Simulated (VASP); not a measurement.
Input:

```xyz
1
Lattice="-1.7141 1.7141 1.7141 1.7141 -1.7141 1.7141 1.7141 1.7141 -1.7141" Properties=species:S:1:pos:R:3 pbc="T T T"
Li     0.0000     0.0000     0.0000
```

Computed with PBE GGA, VASP's PBE PAW potentials (set 64) (plane waves; VASP). Numerical set-up: 600 eV cut-off, 14×14×14 Γ-centred mesh, first-order Methfessel-Paxton smearing of 0.10 eV, potentials Li_sv.

Energy and stress use the plane-wave basis of the starting cell.

**Question.** The ions, cell shape and volume at an external pressure of 30.0 GPa are relaxed. Predict the relaxed structure.

**Answer.** 
```xyz
1
Lattice="-1.3665 1.3665 1.3665 1.3665 -1.3665 1.3665 1.3665 1.3665 -1.3665" Properties=species:S:1:pos:R:3 pbc="T T T"
Li     0.0000     0.0000     2.7330
```
Space group Im-3m (229), at a tolerance of 0.03 Å.

**Question.** How do energy and volume change from the first to the last step?

**Answer.** The energy (σ→0) changes by +556.9 meV/atom and the volume by -49.3 %, in 4 ionic steps.

The crystal is elemental Li in the bcc structure. This run relaxes it under an external pressure of 30 GPa. Symmetry was kept, so distortions that lower it aren't found. The result is compressed bcc Li, not the stable phase: at this pressure, lithium is fcc at room temperature.
